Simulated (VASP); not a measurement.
# LaSi2Os2 (I4/mmm) in VASP: notebook

The runs below take LaSi2Os2 through single point, relaxation of cell and atoms, with PBEsol.

Everything below comes from runs of VASP 6.6.1. Logs are shortened: lines on timing, memory, paths and dates and some standing lists are left out, and cuts for length are marked.

**1. The cell of the first run**

The structure is tetragonal, space group I4/mmm (No. 139). Conventional cell: a = 4.191 Å, b = 4.191 Å, c = 9.949 Å, α = 90.00°, β = 90.00°, γ = 90.00°. La (site symmetry 4/mmm) has 10 Si at 3.25 to 3.64 Å and 8 Os at 3.25 Å and 4 La at 4.19 Å within 4.3 Å. Os (site symmetry -4m2) has 4 Si at 2.39 Å and 4 Os at 2.96 Å and 4 La at 3.25 Å within 3.3 Å. Within 3.3 Å of Si (site symmetry 4mm) lie 4 Os at 2.39 Å and 1 Si at 2.67 Å and 4 La at 3.25 Å.

**2. Single point, PBEsol**

The input, INCAR:

```
PREC     = Accurate       # precision mode
ENCUT    = 520            # plane-wave cutoff, eV
EDIFF    = 1E-7           # SCF threshold, eV
ISMEAR   = 0              # smearing method
SIGMA    = 0.05           # smearing width, eV
LREAL    = F              # projectors in reciprocal space
LASPH    = T              # aspherical terms in the spheres
NELM     = 100            # most SCF steps
ALGO     = Normal         # electronic algorithm
ISIF     = 2              # what is computed and relaxed
LWAVE    = F              # write WAVECAR
LCHARG   = T              # write CHGCAR
GGA      = PS             # functional
LELF     = T              # ELF
LVHAR    = T            
NBANDS   = 26             # bands
```

The input, KPOINTS:

```
regular mesh
0
Gamma
  10 10 10
```

The input, POSCAR:

```
LaSi2Os2
1.0
   -2.0953818346      2.0953818346      4.9746496423
    2.0953818346     -2.0953818346      4.9746496423
    2.0953818346      2.0953818346     -4.9746496423
La Os Si
1 2 2
Direct
    0.0000000000      0.0000000000      0.0000000000
    0.7500000000      0.2500000000      0.5000000000
    0.2500000000      0.7500000000      0.5000000000
    0.3658941268      0.3658941268      0.0000000000
    0.6341058732      0.6341058732      0.0000000000
```

Potentials or basis: VASP PAW PBE potentials, release 64 (La, Os, Si).

Started as:

```console
$ cat potpaw_PBE.64/La/POTCAR potpaw_PBE.64/Os/POTCAR potpaw_PBE.64/Si/POTCAR > POTCAR
$ mpirun -np 1 vasp_std > vasp.out
```

OUTCAR:

```text
PREC = Accurate
   ENCUT = 520
   EDIFF = 1E-7
   ISMEAR = 0
   LREAL = F
   LASPH = T
   NELM = 100
   ISIF = 2
   GGA = PS

 ion  position               nearest neighbor table
   1  0.000  0.000  0.000-   5 3.25   5 3.25   5 3.25   4 3.25   5 3.25   4 3.25   4 3.25   4 3.25
                             2 3.25   3 3.25   2 3.25   3 3.25   2 3.25   2 3.25   3 3.25   3 3.25
   2  0.750  0.250  0.500-   4 2.39   5 2.39   4 2.39   5 2.39   3 2.96   3 2.96   3 2.96   3 2.96
                             1 3.25   1 3.25   1 3.25   1 3.25
   3  0.250  0.750  0.500-   4 2.39   5 2.39   4 2.39   5 2.39   2 2.96   2 2.96   2 2.96   2 2.96
                             1 3.25   1 3.25   1 3.25   1 3.25
   4  0.366  0.366  0.000-   2 2.39   3 2.39   3 2.39   2 2.39   5 2.67   1 3.25   1 3.25   1 3.25
                             1 3.25
   5  0.634  0.634  0.000-   3 2.39   2 2.39   2 2.39   3 2.39   4 2.67   1 3.25   1 3.25   1 3.25
                             1 3.25

  LATTYP: Found a body centered tetragonal cell.
 ALAT       =     4.1907636692
 C/A-ratio  =     2.3741017318

  Lattice vectors:

 A1 = (  -2.0953818346,   2.0953818346,   4.9746496423)
 A2 = (   2.0953818346,  -2.0953818346,   4.9746496423)
 A3 = (   2.0953818346,   2.0953818346,  -4.9746496423)

Analysis of symmetry for initial positions (statically):
=====================================================================
 Subroutine PRICEL returns:
 Original cell was already a primitive cell.

 Routine SETGRP: Setting up the symmetry group for a
 body centered tetragonal supercell.

 Subroutine GETGRP returns: Found 16 space group operations
 (whereof 16 operations were pure point group operations)
 out of a pool of 16 trial point group operations.

The static configuration has the point symmetry D_4h.

Analysis of symmetry for dynamics (positions and initial velocities):
=====================================================================
 Subroutine PRICEL returns:
 Original cell was already a primitive cell.

 Routine SETGRP: Setting up the symmetry group for a
 body centered tetragonal supercell.

 Subroutine GETGRP returns: Found 16 space group operations
 (whereof 16 operations were pure point group operations)
 out of a pool of 16 trial point group operations.

The dynamic configuration has the point symmetry D_4h.

 Subroutine INISYM returns: Found 16 space group operations
 (whereof 16 operations are pure point group operations),
 and found     1 'primitive' translations

----------------------------------------------------------------------------------------

                                     Primitive cell

  volume of cell :      87.3673

  direct lattice vectors                    reciprocal lattice vectors
    -2.095381835  2.095381835  4.974649642     0.000000000  0.238619994  0.100509591
     2.095381835 -2.095381835  4.974649642     0.238619994  0.000000000  0.100509591
     2.095381835  2.095381835 -4.974649642     0.238619994  0.238619994  0.000000000

  length of vectors
     5.790370379  5.790370379  5.790370379     0.258924080  0.258924080  0.337459631

  position of ions in fractional coordinates (direct lattice)
     0.000000000  0.000000000  0.000000000
     0.750000000  0.250000000  0.500000000
     0.250000000  0.750000000  0.500000000
     0.365894127  0.365894127  0.000000000
     0.634105873  0.634105873  0.000000000

  ion indices of the primitive-cell ions
   primitive index   ion index
                 1           1
                 2           2
                 3           3
                 4           4
                 5           5

----------------------------------------------------------------------------------------

 KPOINTS: regular mesh

Automatic generation of k-mesh.
 Grid dimensions read from file:
 generate k-points for:   10   10   10

 Generating k-lattice:

  Cartesian coordinates                     Fractional coordinates (reciprocal lattice)
     0.000000000  0.023861999  0.010050959     0.100000000  0.000000000  0.000000000
     0.023861999  0.000000000  0.010050959     0.000000000  0.100000000  0.000000000
     0.023861999  0.023861999  0.000000000     0.000000000  0.000000000  0.100000000

  Length of vectors
     0.025892408  0.025892408  0.033745963

  Shift w.r.t. Gamma in fractional coordinates (k-lattice)
     0.000000000  0.000000000  0.000000000

 Subroutine IBZKPT returns following result:
 ===========================================

 Found    102 irreducible k-points:

 Following reciprocal coordinates:
            Coordinates               Weight
  0.000000  0.000000  0.000000      1.000000
  0.100000 -0.000000  0.000000      8.000000
  0.200000 -0.000000  0.000000      8.000000
  0.300000 -0.000000  0.000000      8.000000
  0.400000 -0.000000  0.000000      8.000000
  0.500000 -0.000000  0.000000      4.000000
[... 16 lines left out ...]
  0.300000  0.300000  0.000000      8.000000
  0.400000  0.300000  0.000000     16.000000
 [... further k-points ...]
   k-points           NKPTS =    102   k-points in BZ     NKDIM =    102   number of bands    NBANDS=     26
   number of dos      NEDOS =    301   number of ions     NIONS =      5
   total plane-waves  NPLWV = 110592
   dimension x,y,z NGX =    48 NGY =   48 NGZ =   48
   dimension x,y,z NGXF=    96 NGYF=   96 NGZF=   96
   ions per type =               1   2   2
   NGX,Y,Z   is equivalent  to a cutoff of  13.78, 13.78, 13.78 a.u.
   NGXF,Y,Z  is equivalent  to a cutoff of  27.56, 27.56, 27.56 a.u.
 SYSTEM =  unknown system
   PREC   = accura    normal or accurate (medium, high low for compatibility)
   ISTART =      0    job   : 0-new  1-cont  2-samecut
   ICHARG =      2    charge: 1-file 2-atom 10-const
   ISPIN  =      1    spin polarized calculation?
   LNONCOLLINEAR =      F non collinear calculations
   LSORBIT =      F    spin-orbit coupling
   LASPH  =      T    aspherical Exc in radial PAW
   ENCUT  =  520.0 eV  38.22 Ry    6.18 a.u.  10.77 10.77 10.77*2*pi/ulx,y,z
   NELM   =    100;   NELMIN=  2; NELMDL= -5     # of ELM steps
   EDIFF  = 0.1E-06   stopping-criterion for ELM
   LREAL  =      F    real-space projection
   EDIFFG = 0.1E-05   stopping-criterion for IOM
   NSW    =      0    number of steps for IOM
   IBRION =     -1    ionic relax: 0-MD 1-quasi-New 2-CG
   NFREE  =      0    steps in history (QN), initial steepest desc. (CG)
   ISIF   =      2    stress and relaxation
   ISYM   =      2    0-nonsym 1-usesym 2-fastsym
   POTIM  = 0.5000    time-step for ionic-motion
   TEBEG  =    0.0;   TEEND  =   0.0 temperature during run
   PSTRESS=    0.0 pullay stress
   NELECT =      35.0000    total number of electrons
   NUPDOWN=      -1.0000    fix difference up-down
   EMIN   =  10.00;   EMAX   =-10.00  energy-range for DOS
   EFERMI =   0.00;   METHOD = LEGACY
   ISMEAR =     0;   SIGMA  =   0.05  broadening in eV -4-tet -1-fermi 0-gaus
   EFERMI_NEDOS =   21; number of points for ismear=-14 and -15
   IALGO  =     38    algorithm
   IMIX   =      4    mixing-type and parameters
     AMIX     =   0.40;   BMIX     =  1.00
     AMIX_MAG =   1.60;   BMIX_MAG =  1.00
  volume/ion in A,a.u.               =      17.47       117.92
  Fermi-wavevector in a.u.,A,eV,Ry     =   1.206835  2.280587 19.816215  1.456451
  Thomas-Fermi vector in A             =   2.342491
   LORBIT       =      0    0 simple, 1 ext, 2 COOP (PROOUT), +10 PAW based schemes
   GGA     = PS    functional components
   LHFCALC =     F    Hartree Fock is set to
   AEXX    =    0.0000 exact exchange contribution
   IVDW    =     0    specifies the selected vdW correction
   LEPSILON=     F    determine dielectric tensor
   LRPA    =     F    only Hartree local field effects (RPA)
 non-spin polarized calculation
 Gauss-broadening in eV      SIGMA  =   0.05
  energy-cutoff  :      520.00
  volume of cell :       87.37
 maximum number of plane-waves:      2372
 NGX is ok and might be reduce to    48
   NGX = 21   NGY = 21   NGZ = 21

 number of electron      35.0000000 magnetization

 Free energy of the ion-electron system (eV)
  ---------------------------------------------------
  ext. energy  EPLUGINS =         0.00000000
  ---------------------------------------------------
  free energy    TOTEN  =       -44.88922764 eV

  energy without entropy =      -44.88532081  energy(sigma->0) =      -44.88727423

 E-fermi :   8.9963     XC(G=0): -11.8728

 val. band max:        8.9896778116   @ k =  -0.2000   0.2000   0.0000
 cond. band min:       8.9963985127   @ k =  -0.1000   0.1000   0.1000
 fundamental gap:      0.0067207011
 Fermi energy:         8.9962550851

 k-point     1 :       0.0000    0.0000    0.0000
  band No.  band energies     occupation
      1     -22.8798      2.00000
      2      -6.7316      2.00000
      3      -6.6691      2.00000
      4      -6.6691      2.00000
      5      -1.8198      2.00000
      6       1.0652      2.00000
[... 18 lines left out ...]
     25      12.1428      0.00000
     26      12.1892      0.00000

 k-point     2 :       0.1000   -0.0000    0.0000
  band No.  band energies     occupation
      1     -22.8775      2.00000
      2      -6.7358      2.00000
      3      -6.7166      2.00000
      4      -6.6633      2.00000
      5      -1.6752      2.00000
      6       1.0708      2.00000
[... 18 lines left out ...]
     25      12.1367      0.00000
     26      12.1841      0.00000

 k-point     3 :       0.2000   -0.0000    0.0000
  band No.  band energies     occupation
      1     -22.8714      2.00000
      2      -6.8449      2.00000
      3      -6.7342      2.00000
      4      -6.6479      2.00000
      5      -1.2789      2.00000
      6       1.0744      2.00000
[... 18 lines left out ...]
     25      12.1250      0.00000
     26      12.1968      0.00000

 k-point     4 :       0.3000   -0.0000    0.0000
  band No.  band energies     occupation
      1     -22.8639      2.00000
      2      -6.9849      2.00000
      3      -6.7356      2.00000
      4      -6.6288      2.00000
      5      -0.7240      2.00000
      6       1.0223      2.00000
[... 18 lines left out ...]
     25      12.0877      0.00000
     26      12.1962      0.00000

 k-point     5 :       0.4000   -0.0000    0.0000
  band No.  band energies     occupation
      1     -22.8578      2.00000
      2      -7.0899      2.00000
      3      -6.7349      2.00000
      4      -6.6133      2.00000
      5      -0.1334      2.00000
      6       0.8408      2.00000
[... 18 lines left out ...]
     25      12.1687      0.00000
     26      12.1706      0.00000

 k-point     6 :       0.5000   -0.0000    0.0000
  band No.  band energies     occupation
      1     -22.8554      2.00000
      2      -7.1284      2.00000
      3      -6.7342      2.00000
      4      -6.6074      2.00000
      5       0.2586      2.00000
      6       0.6051      2.00000
[... 427 lines left out ...]
 k-point    21 :      -0.3000    0.2000   -0.0000
  band No.  band energies     occupation
      1     -22.8569      2.00000
      2      -6.9559      2.00000
      3      -6.7710      2.00000
      4      -6.7039      2.00000
      5      -0.5446      2.00000
      6       1.3850      2.00000
[... 18 lines left out ...]
     25      12.0613      0.00000
     26      12.1229      0.00000

 k-point    22 :      -0.2000    0.2000    0.0000
  band No.  band energies     occupation
      1     -22.8640      2.00000
      2      -6.8520      2.00000
      3      -6.7708      2.00000
      4      -6.7099      2.00000
      5      -0.9597      2.00000
      6       1.3425      2.00000
[... 18 lines left out ...]
     25      12.0964      0.00000
     26      12.1094      0.00000

 k-point    23 :       0.3000    0.3000    0.0000
  band No.  band energies     occupation
      1     -22.8491      2.00000
      2      -6.9193      2.00000
      3      -6.8831      2.00000
      4      -6.7282      2.00000
      5      -0.0251      2.00000
      6       0.9161      2.00000
[... 18 lines left out ...]
     25      11.9709      0.00000
     26      12.0003      0.00000

 k-point    24 :       0.4000    0.3000    0.0000
  band No.  band energies     occupation
      1     -22.8438      2.00000
      2      -6.9987      2.00000
      3      -6.8715      2.00000
      4      -6.7111      2.00000
      5       0.1638      2.00000
      6       0.9866      2.00000
[... 18 lines left out ...]
     25      11.9104      0.00000
     26      11.9720      0.00000

 [... further k-points ...]

------------------------ aborting loop because EDIFF is reached ----------------------------------------

  FORCE on cell =-STRESS in cart. coord.  units (eV):
  Direction    XX          YY          ZZ          XY          YZ          ZX
  --------------------------------------------------------------------------------------
  -------------------------------------------------------------------------------------
  Total        0.3507430      0.3507430      0.0849423      0.0000000      0.0000000      0.0000000
  in kB        6.4320696      6.4320696      1.5577066      0.0000000      0.0000000      0.0000000
  external PRESSURE =       4.8072819 kB  Pullay stress =       0.0000000 kB

 VOLUME and BASIS-vectors are now :
 -----------------------------------------------------------------------------
  energy-cutoff  :      520.00
  volume of cell :       87.37
      direct lattice vectors                 reciprocal lattice vectors
    -2.095381835  2.095381835  4.974649642     0.000000000  0.238619994  0.100509591
     2.095381835 -2.095381835  4.974649642     0.238619994  0.000000000  0.100509591
     2.095381835  2.095381835 -4.974649642     0.238619994  0.238619994  0.000000000

 POSITION                                       TOTAL-FORCE (eV/Angst)
 -----------------------------------------------------------------------------------
      0.00000      0.00000      0.00000         0.000000      0.000000      0.000000
     -0.00000      2.09538      2.48732         0.000000      0.000000     -0.000000
      2.09538     -0.00000      2.48732         0.000000      0.000000     -0.000000
      0.00000      0.00000      3.64039        -0.000000     -0.000000      0.066279
      0.00000      0.00000      6.30891        -0.000000     -0.000000     -0.066279
 -----------------------------------------------------------------------------------
    total drift:                               -0.000000     -0.000000      0.000000

  FREE ENERGIE OF THE ION-ELECTRON SYSTEM (eV)
  ---------------------------------------------------
  free  energy   TOTEN  =       -44.8892276411 eV

  energy  without entropy=      -44.8853208120  energy(sigma->0) =      -44.88727423
```

It took 13 min on 1 thread of Intel Xeon Platinum 8488C (Sapphire Rapids), shared host; peak memory 0.5 GiB.

Results:

```yaml
Free_energy: -44.8892 eV
Pressure: 0.5 GPa
Largest_force: 0.066 eV/Å
Band_gap_on_the_k_mesh: zero (an odd number of electrons rules out a gap without spin polarisation)
```

Forces on the atoms (eV/Å):
```
La   0.000  0.000  0.000
Os   0.000  0.000  0.000
Os   0.000  0.000  0.000
Si   0.000  0.000  0.066
Si   0.000  0.000 -0.066
```

Stress tensor (GPa, compression positive):
```
0.64 0.00 0.00
0.00 0.64 0.00
0.00 0.00 0.16
```

Caveat: the PAW data sets were made with another functional, which shifts forces and pressure a little; spin-orbit coupling is left out, which moves the levels of the heavy elements.

**3. Relaxation of cell and atoms, PBEsol**

The input, INCAR:

```
SYSTEM = LaSi2Os2
ALGO = Normal
EDIFF = 1E-7
EDIFFG = -0.005
ENCUT = 600
GGA = PS
IBRION = 2
ISIF = 3
ISMEAR = 0
LASPH = .True.
LCHARG = .False.
LREAL = .False.
LWAVE = .False.
NELM = 100
NSW = 100
PREC = Accurate
SIGMA = 0.05
```

The input, KPOINTS:

```
k-points
0
Gamma
  10 10 10
  0 0 0
```

The input, POSCAR:

```
LaSi2Os2
1.0
   -2.0962999762      2.0962999762      4.9653707725
    2.0962999762     -2.0962999762      4.9653707725
    2.0962999762      2.0962999762     -4.9653707725
La Os Si
1 2 2
Direct
    0.0000000000      0.0000000000      0.0000000000
    0.7500000000      0.2500000000      0.5000000000
    0.2500000000      0.7500000000      0.5000000000
    0.3660531754      0.3660531754      0.0000000000
    0.6339468246      0.6339468246      0.0000000000
```

Potentials or basis: VASP PAW PBE potentials, release 64 (La, Os, Si).

Started as:

```console
$ cat potpaw_PBE.64/La/POTCAR potpaw_PBE.64/Os/POTCAR potpaw_PBE.64/Si/POTCAR > POTCAR
$ mpirun -np 1 vasp_std > vasp.out
```

It took 26 min on 1 thread of Intel Xeon Platinum 8488C (Sapphire Rapids), shared host; peak memory 0.56 GiB.

Results (log left out):

- Free energy: -44.8901 eV
- Relaxed volume: 17.51 Å³/atom
- Relaxed cell: a = 5.788 Å, b = 5.788 Å, c = 5.788 Å, α = 137.48°, β = 137.48°, γ = 61.70°
- Space group after relaxing (to 0.1 Å): I4/mmm (No. 139)
- Energy gained by relaxing: 0.1 meV/atom
- Ionic steps: 3
- Pressure after relaxing: 0.0 GPa
- Largest force after relaxing: 0.004 eV/Å
- Band gap on the k mesh: zero (an odd number of electrons rules out a gap without spin polarisation)

Forces in eV/Å, atoms in the order of the input:
```
La   0.000  0.000  0.000
Os   0.000  0.000  0.000
Os   0.000  0.000  0.000
Si   0.000  0.000  0.004
Si   0.000  0.000 -0.004
```

The path:
```tsv
step	energy change (eV)	largest force (eV/Å)	pressure (GPa)	volume (Å³)
1	0.0000	0.0479	0.58	87.28
2	0.0020	0.0931	-1.29	88.08
3	-0.0005	0.0038	0.00	87.53
```

Final structure:
```yaml
crystal:
  lattice:
    - [-2.09850, 2.09850, 4.96891]
    - [2.09850, -2.09850, 4.96891]
    - [2.09850, 2.09850, -4.96891]
  atoms:
    - { symbol: La, position: [0.00000, 0.00000, 0.00000] }
    - { symbol: Os, position: [0.75000, 0.25000, 0.50000] }
    - { symbol: Os, position: [0.25000, 0.75000, 0.50000] }
    - { symbol: Si, position: [0.36613, 0.36613, 0.00000] }
    - { symbol: Si, position: [0.63387, 0.63387, 0.00000] }
```

Levels at points of the mesh, in eV from the Fermi level:
```csv
k point,band 14,band 15,band 16,band 17,band 18,band 19,band 20,band 21
"(0.00, 0.00, 0.00)",-1.43,-0.66,-0.54,-0.51,-0.51,0.25,2.07,2.07
"(0.50, 0.00, 0.00)",-2.04,-2.00,-1.68,-1.06,-0.50,0.94,2.04,2.81
"(0.50, 0.50, 0.00)",-2.27,-1.75,-0.96,-0.54,-0.47,0.05,2.28,2.39
"(0.50, 0.50, 0.50)",-2.37,0.20,0.63,0.63,0.90,2.13,2.51,2.76
```

Caveat: the PAW data sets were made with another functional, which shifts forces and pressure a little; spin-orbit coupling is left out, which moves the levels of the heavy elements.
